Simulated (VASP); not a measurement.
These are PW91 GGA, VASP's PBE PAW potentials (set 64) (plane waves; VASP) values and carry that method's errors.

Input for VASP

**KPOINTS**
```
Automatic mesh
0
Gamma
7 7 4
0 0 0
```

**INCAR**
```
EDIFF = 1E-7
SYSTEM = SnS2
GGA = 91   ! PW91
ISMEAR = 0
SIGMA = 0.05   ! width (eV)
LCHARG = .FALSE.
LREAL = .FALSE.   ! projection in real space or not
NELM = 100
IBRION = 2
NSW = 30   ! most ionic steps
EDIFFG = -0.01   ! ionic stop
ISIF = 4
PREC = Accurate
LWAVE = .FALSE.
ALGO = Normal   ! blocked Davidson
ENCUT = 520   ! plane-wave cut-off (eV)
LASPH = .TRUE.   ! aspherical one-centre terms
LMAXMIX = 4   ! l cut-off of mixed one-centre charges
```

**POSCAR**
```
SnS2
1.0
  1.8880251936  -3.2701558543   0.0000000000
  1.8880251936   3.2701558543   0.0000000000
  0.0000000000   0.0000000000   6.8678352530
Sn S
1 2
Cartesian
  0.0000000000   0.0000000000   0.0000000000
  1.8880251936   1.0900541315   1.5061196919
  1.8880251936  -1.0900541315   5.3617155611
```

POTCAR, in this order: Sn_d S (PBE.64 set). Program: vasp_std.

The run wrote:

OSZICAR:
```
       N       E                     dE             d eps       ncg     rms          rms(c)
DAV:   1     0.200552601823E+03    0.20055E+03   -0.12547E+04   960   0.168E+03
DAV:   2     0.940029792096E+01   -0.19115E+03   -0.18841E+03  1085   0.389E+02
DAV:   3    -0.129270585808E+02   -0.22327E+02   -0.21260E+02  1224   0.124E+02
DAV:   4    -0.137545908402E+02   -0.82753E+00   -0.82696E+00  1210   0.249E+01
DAV:   5    -0.137769579399E+02   -0.22367E-01   -0.22365E-01  1461   0.411E+00    0.726E+00
DAV:   6    -0.132400163374E+02    0.53694E+00   -0.14313E+00  1404   0.130E+01    0.544E+00
DAV:   7    -0.132241823546E+02    0.15834E-01   -0.25988E-01  1238   0.344E+00    0.205E+00
DAV:   8    -0.132240566902E+02    0.12566E-03   -0.23411E-02  1241   0.149E+00    0.586E-01
DAV:   9    -0.132245359365E+02   -0.47925E-03   -0.26167E-03  1259   0.444E-01    0.133E-01
DAV:  10    -0.132245482891E+02   -0.12353E-04   -0.31828E-04  1353   0.131E-01    0.727E-02
DAV:  11    -0.132246083787E+02   -0.60090E-04   -0.94782E-05  1086   0.656E-02    0.340E-02
DAV:  12    -0.132246059981E+02    0.23806E-05   -0.44968E-06  1374   0.184E-02    0.153E-02
DAV:  13    -0.132246087924E+02   -0.27943E-05   -0.51116E-06  1035   0.156E-02    0.491E-03
DAV:  14    -0.132246087659E+02    0.26525E-07   -0.26299E-07  1322   0.330E-03
   1 F= -.13224609E+02 E0= -.13224609E+02  d E =-.132246E+02
       N       E                     dE             d eps       ncg     rms          rms(c)
DAV:   1    -0.132401999574E+02   -0.15591E-01   -0.14658E+00   952   0.620E+00    0.625E-01
DAV:   2    -0.132458534694E+02   -0.56535E-02   -0.78754E-02  1196   0.219E+00    0.210E-01
DAV:   3    -0.132451159471E+02    0.73752E-03   -0.17878E-03  1235   0.393E-01    0.141E-01
DAV:   4    -0.132448223961E+02    0.29355E-03   -0.12735E-03  1175   0.315E-01    0.505E-02
DAV:   5    -0.132448294105E+02   -0.70145E-05   -0.21449E-04  1090   0.121E-01    0.357E-02
DAV:   6    -0.132448292662E+02    0.14433E-06   -0.14322E-05  1423   0.384E-02    0.201E-02
DAV:   7    -0.132448291593E+02    0.10688E-06   -0.53669E-06  1228   0.247E-02    0.872E-03
DAV:   8    -0.132448294467E+02   -0.28735E-06   -0.12514E-06  1087   0.868E-03    0.104E-03
DAV:   9    -0.132448294324E+02    0.14330E-07   -0.34454E-07   892   0.401E-03
   2 F= -.13244829E+02 E0= -.13244829E+02  d E =-.202207E-01
       N       E                     dE             d eps       ncg     rms          rms(c)
DAV:   1    -0.132458653641E+02   -0.10359E-02   -0.42995E+00   952   0.106E+01    0.118E+00
DAV:   2    -0.132630236547E+02   -0.17158E-01   -0.23574E-01  1194   0.370E+00    0.367E-01
DAV:   3    -0.132608140257E+02    0.22096E-02   -0.52867E-03  1266   0.662E-01    0.243E-01
DAV:   4    -0.132599039885E+02    0.91004E-03   -0.40878E-03  1188   0.555E-01    0.852E-02
DAV:   5    -0.132599318724E+02   -0.27884E-04   -0.69472E-04  1073   0.211E-01    0.586E-02
DAV:   6    -0.132599294196E+02    0.24527E-05   -0.42506E-05  1408   0.699E-02    0.336E-02
DAV:   7    -0.132599294201E+02   -0.43701E-09   -0.20386E-05  1211   0.429E-02    0.106E-02
DAV:   8    -0.132599302133E+02   -0.79321E-06   -0.36888E-06  1075   0.147E-02    0.252E-03
DAV:   9    -0.132599302913E+02   -0.78040E-07   -0.12994E-06  1024   0.823E-03    0.139E-03
DAV:  10    -0.132599302813E+02    0.10043E-07   -0.29414E-07  1028   0.383E-03
   3 F= -.13259930E+02 E0= -.13259930E+02  d E =-.353215E-01
       N       E                     dE             d eps       ncg     rms          rms(c)
DAV:   1    -0.133175603090E+02   -0.57630E-01   -0.25193E+00   954   0.112E+01    0.148E+00
DAV:   2    -0.132885093175E+02    0.29051E-01   -0.15724E-01  1121   0.388E+00    0.722E-01
DAV:   3    -0.132739429979E+02    0.14566E-01   -0.23865E-02  1157   0.122E+00    0.410E-01
DAV:   4    -0.132708841378E+02    0.30589E-02   -0.67067E-03  1243   0.878E-01    0.927E-02
DAV:   5    -0.132708454334E+02    0.38704E-04   -0.92797E-04  1374   0.293E-01    0.552E-02
DAV:   6    -0.132708884721E+02   -0.43039E-04   -0.12404E-04  1124   0.128E-01    0.133E-02
DAV:   7    -0.132709026132E+02   -0.14141E-04   -0.24436E-05  1096   0.407E-02    0.134E-02
DAV:   8    -0.132709067752E+02   -0.41621E-05   -0.42970E-06  1092   0.210E-02    0.663E-03
DAV:   9    -0.132709072213E+02   -0.44605E-06   -0.23525E-06  1128   0.128E-02    0.143E-03
DAV:  10    -0.132709073258E+02   -0.10450E-06   -0.33268E-07  1228   0.464E-03    0.194E-03
DAV:  11    -0.132709073409E+02   -0.15097E-07   -0.10407E-08   647   0.115E-03
   4 F= -.13270907E+02 E0= -.13270907E+02  d E =-.109771E-01
       N       E                     dE             d eps       ncg     rms          rms(c)
DAV:   1    -0.133197509708E+02   -0.48844E-01   -0.24430E+00   961   0.111E+01    0.146E+00
DAV:   2    -0.132911733381E+02    0.28578E-01   -0.15394E-01  1153   0.385E+00    0.712E-01
DAV:   3    -0.132770909921E+02    0.14082E-01   -0.23126E-02  1181   0.120E+00    0.405E-01
DAV:   4    -0.132740434420E+02    0.30476E-02   -0.64453E-03  1249   0.858E-01    0.917E-02
DAV:   5    -0.132739919991E+02    0.51443E-04   -0.92656E-04  1385   0.290E-01    0.538E-02
DAV:   6    -0.132740325902E+02   -0.40591E-04   -0.12308E-04  1058   0.132E-01    0.130E-02
DAV:   7    -0.132740451103E+02   -0.12520E-04   -0.25841E-05  1087   0.422E-02    0.144E-02
DAV:   8    -0.132740487484E+02   -0.36381E-05   -0.37611E-06  1129   0.219E-02    0.671E-03
DAV:   9    -0.132740491914E+02   -0.44297E-06   -0.26428E-06  1075   0.133E-02    0.137E-03
DAV:  10    -0.132740492981E+02   -0.10671E-06   -0.35717E-07  1269   0.476E-03    0.198E-03
DAV:  11    -0.132740493142E+02   -0.16082E-07   -0.15833E-08   655   0.135E-03
   5 F= -.13274049E+02 E0= -.13274049E+02  d E =-.141190E-01
       N       E                     dE             d eps       ncg     rms          rms(c)
DAV:   1    -0.132746076632E+02   -0.55837E-03   -0.27542E-02   961   0.117E+00    0.150E-01
DAV:   2    -0.132742816223E+02    0.32604E-03   -0.17343E-03  1122   0.511E-01    0.754E-02
DAV:   3    -0.132741204436E+02    0.16118E-03   -0.28404E-04  1317   0.181E-01    0.416E-02
DAV:   4    -0.132740902360E+02    0.30208E-04   -0.72956E-05  1388   0.961E-02    0.112E-02
DAV:   5    -0.132740896686E+02    0.56741E-06   -0.12733E-05  1359   0.305E-02    0.638E-03
DAV:   6    -0.132740902713E+02   -0.60264E-06   -0.15667E-06  1048   0.128E-02    0.130E-03
DAV:   7    -0.132740904317E+02   -0.16046E-06   -0.26711E-07  1089   0.416E-03    0.155E-03
DAV:   8    -0.132740904907E+02   -0.58959E-07   -0.21634E-08   664   0.177E-03
   6 F= -.13274090E+02 E0= -.13274090E+02  d E =-.141602E-01
       N       E                     dE             d eps       ncg     rms          rms(c)
DAV:   1    -0.132740983684E+02   -0.79367E-05   -0.84679E-03   952   0.469E-01    0.406E-02
DAV:   2    -0.132741330291E+02   -0.34661E-04   -0.46276E-04  1257   0.173E-01    0.163E-02
DAV:   3    -0.132741288901E+02    0.41390E-05   -0.10394E-05  1213   0.301E-02    0.121E-02
DAV:   4    -0.132741276007E+02    0.12894E-05   -0.66607E-06  1246   0.216E-02    0.506E-03
DAV:   5    -0.132741276483E+02   -0.47590E-07   -0.98598E-07  1224   0.891E-03
   7 F= -.13274128E+02 E0= -.13274128E+02  d E =-.371576E-04
```

### OUTCAR
```
------------------------ aborting loop because EDIFF is reached ----------------------------------------
  FORCE on cell =-STRESS in cart. coord.  units (eV):
  Direction    XX          YY          ZZ          XY          YZ          ZX
  --------------------------------------------------------------------------------------
  Total       -0.0202808     -0.0202808     -0.0189337     -0.0000000     -0.0000000      0.0000000
  in kB       -0.3831499     -0.3831500     -0.3577007     -0.0000000     -0.0000000      0.0000000
  external PRESSURE =      -0.3746669 kB  Pullay stress =       0.0000000 kB
  volume of cell :       84.81
      direct lattice vectors                 reciprocal lattice vectors
     1.852175088 -3.208061564 -0.000000000     0.269952880 -0.155857358  0.000000000
     1.852175088  3.208061564  0.000000000     0.269952880  0.155857358 -0.000000000
     0.000000000  0.000000000  7.136271637     0.000000000 -0.000000000  0.140129195
  FREE ENERGIE OF THE ION-ELECTRON SYSTEM (eV)
  ---------------------------------------------------
  free  energy   TOTEN  =       -13.2741276483 eV

  energy  without entropy=      -13.2741276483  energy(sigma->0) =      -13.27412765

 reached required accuracy - stopping structural energy minimisation
```
(Selected blocks of OUTCAR.)

**CONTCAR**
```
SnS2
   1.00000000000000
     1.8521750876053731   -3.2080615641686063   -0.0000000000000000
     1.8521750876053731    3.2080615641686063    0.0000000000000000
     0.0000000000000000    0.0000000000000001    7.1362716373101769
  Sn              S
     1     2
Direct
     0.0000000000000000    0.0000000000000000    0.0000000000000000
     0.3333330000000032    0.6666669999999968    0.2070871543152118
     0.6666669999999968    0.3333330000000032    0.7929128456847881
```

Without a dispersion term in the relaxation, distances and binding between the weakly bound layers, chains or molecules are unreliable, and so is what depends on them.

The compound is SnS2 in the 1T layered structure. This cell is one point of a volume scan, at 1.06 of the reference volume. Symmetry was kept, so distortions that lower it aren't found.
